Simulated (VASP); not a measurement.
Computed with PBE GGA, VASP's PBE PAW potentials (set 64) (plane waves; VASP).

A VASP calculation is set up with these files.

INCAR:
```
# general
SYSTEM  = Cs atom
PREC    = Normal
ENCUT   = 520
LREAL   = .FALSE.
LASPH   = .TRUE.
ISYM    = 0

# electronic loop
EDIFF   = 1E-6
NELM    = 100
ALGO    = Normal
LMAXMIX = 4

# smearing
ISMEAR  = 0
SIGMA   = 0.01

# functional
GGA     = PE

# spin
ISPIN   = 2
MAGMOM  = 1
NUPDOWN = 1

# output
LWAVE   = .TRUE.
LCHARG  = .FALSE.
LORBIT  = 10
```

KPOINTS:
```
Automatic mesh
0
Gamma
1 1 1
0 0 0
```

POSCAR:
```
Cs atom
1
   12.0000000000     0.0000000000     0.0000000000
    0.0000000000    12.5000000000     0.0000000000
    0.0000000000     0.0000000000    13.0000000000
Cs
1
Direct
  0.0000000000   0.0000000000   0.0000000000
```

POTCAR, in this order: Cs_sv (PBE.64 set). Program: vasp_gam.

Output

File OSZICAR:
```
       N       E                     dE             d eps       ncg     rms          rms(c)
DAV:   1     0.906358879195E+02    0.90636E+02   -0.14097E+03    36   0.476E+02
DAV:   2     0.345877822398E+02   -0.56048E+02   -0.55899E+02    70   0.646E+01
DAV:   3     0.134670069834E+01   -0.33241E+02   -0.33229E+02    54   0.650E+01
DAV:   4     0.418734723849E-01   -0.13048E+01   -0.13048E+01    38   0.193E+01
DAV:   5     0.331034451757E-01   -0.87700E-02   -0.87691E-02    72   0.186E+00    0.245E+00
DAV:   6     0.768351663757E+00    0.73525E+00   -0.31491E+00    36   0.828E+00    0.486E-01
DAV:   7     0.642714922584E+00   -0.12564E+00   -0.24989E-01    54   0.308E+00    0.179E-01
DAV:   8     0.281835594307E+00   -0.36088E+00   -0.19023E-01    45   0.222E+00    0.127E-01
DAV:   9     0.899980731250E-01   -0.19184E+00   -0.67678E-02    37   0.132E+00    0.728E-02
DAV:  10     0.971215826507E-02   -0.80286E-01   -0.21988E-02    40   0.773E-01    0.599E-02
DAV:  11    -0.829360298093E-01   -0.92648E-01   -0.34982E-02    36   0.987E-01    0.355E-02
DAV:  12    -0.118874184046E+00   -0.35938E-01   -0.81031E-03    71   0.486E-01    0.293E-02
DAV:  13    -0.153303815147E+00   -0.34430E-01   -0.15143E-02    47   0.576E-01    0.118E-02
DAV:  14    -0.155715328067E+00   -0.24115E-02   -0.20882E-03    56   0.207E-01    0.751E-03
DAV:  15    -0.155904036059E+00   -0.18871E-03   -0.10023E-04    48   0.444E-02    0.809E-03
DAV:  16    -0.156751405079E+00   -0.84737E-03   -0.28830E-04    39   0.551E-02    0.403E-03
DAV:  17    -0.156785377548E+00   -0.33972E-04   -0.30926E-05    62   0.219E-02    0.215E-03
DAV:  18    -0.157064322793E+00   -0.27895E-03   -0.34540E-05    38   0.246E-02    0.276E-03
DAV:  19    -0.157221864973E+00   -0.15754E-03   -0.15611E-05    38   0.181E-02    0.109E-03
DAV:  20    -0.157319044983E+00   -0.97180E-04   -0.78298E-06    46   0.126E-02    0.653E-04
DAV:  21    -0.157371178273E+00   -0.52133E-04   -0.73477E-06    38   0.151E-02    0.482E-04
DAV:  22    -0.157398240858E+00   -0.27063E-04   -0.63973E-06    46   0.131E-02    0.292E-04
DAV:  23    -0.157408362266E+00   -0.10121E-04   -0.49962E-06    38   0.133E-02    0.262E-04
DAV:  24    -0.157411346805E+00   -0.29845E-05   -0.34266E-06    46   0.110E-02    0.127E-04
DAV:  25    -0.157421429217E+00   -0.10082E-04   -0.28234E-06    38   0.101E-02    0.596E-05
DAV:  26    -0.157428565025E+00   -0.71358E-05   -0.33089E-06    56   0.103E-02    0.380E-05
DAV:  27    -0.157431194748E+00   -0.26297E-05   -0.33596E-06    54   0.999E-03    0.237E-05
DAV:  28    -0.157432609012E+00   -0.14143E-05   -0.26290E-06    38   0.875E-03    0.138E-05
DAV:  29    -0.157433605290E+00   -0.99628E-06   -0.10032E-06    62   0.533E-03
   1 F= -.15743361E+00 E0= -.15743361E+00  d E =-.456587E-13  mag=     1.0000
```

File OUTCAR:
```
------------------------ aborting loop because EDIFF is reached ----------------------------------------
  FORCE on cell =-STRESS in cart. coord.  units (eV):
  Direction    XX          YY          ZZ          XY          YZ          ZX
  --------------------------------------------------------------------------------------
  Total       -0.1059039     -0.0805493     -0.0594030     -0.0000002     -0.0000015      0.0000016
  in kB       -0.0870138     -0.0661817     -0.0488072     -0.0000001     -0.0000013      0.0000013
  external PRESSURE =      -0.0673342 kB  Pullay stress =       0.0000000 kB
  volume of cell :     1950.00
      direct lattice vectors                 reciprocal lattice vectors
    12.000000000  0.000000000  0.000000000     0.083333333  0.000000000  0.000000000
     0.000000000 12.500000000  0.000000000     0.000000000  0.080000000  0.000000000
     0.000000000  0.000000000 13.000000000     0.000000000  0.000000000  0.076923077
 POSITION                                       TOTAL-FORCE (eV/Angst)
 -----------------------------------------------------------------------------------
      0.00000      0.00000      0.00000         0.000001     -0.000000      0.000000
 -----------------------------------------------------------------------------------
    total drift:                                0.000001     -0.000000      0.000000
  FREE ENERGIE OF THE ION-ELECTRON SYSTEM (eV)
  ---------------------------------------------------
  free  energy   TOTEN  =        -0.1574336053 eV

  energy  without entropy=       -0.1574336053  energy(sigma->0) =       -0.15743361

 total charge

# of ion       s       p       d       tot
------------------------------------------
    1        1.859   4.675   0.000   6.534

 magnetization (x)

# of ion       s       p       d       tot
------------------------------------------
    1        0.035  -0.016   0.000   0.019
```
(Selected blocks of OUTCAR.)

File OUTCAR:
```
 val. band max:       -2.1091230995   @ k =   0.0000   0.0000   0.0000

 cond. band min:      -1.3740489601   @ k =   0.0000   0.0000   0.0000


 Fermi energy:        -1.9924506652

 spin component 1

 k-point     1 :       0.0000    0.0000    0.0000
  band No.  band energies     occupation
      1     -26.5611      1.00000
      2     -13.3701      1.00000
      3     -13.3693      1.00000
      4     -13.3680      1.00000
      5      -2.1091      1.00000
      6      -0.6154      0.00000
      7      -0.5884      0.00000
      8      -0.5553      0.00000
      9      -0.4353      0.00000

 Fermi energy:       -13.2335077195

 spin component 2

 k-point     1 :       0.0000    0.0000    0.0000
  band No.  band energies     occupation
      1     -26.5200      1.00000
      2     -13.2863      1.00000
      3     -13.2852      1.00000
      4     -13.2836      1.00000
      5      -1.3740      0.00000
      6       0.2727      0.00000
      7       0.2807      0.00000
      8       0.3622      0.00000
      9       0.3905      0.00000
```

The atom is in its ground configuration, with filled 5s and 5p shells and one unpaired 6s electron. Unless said otherwise, spin-orbit coupling is left out, though it shifts the bands of the heavy elements here.

The cell is a free atom in a box.
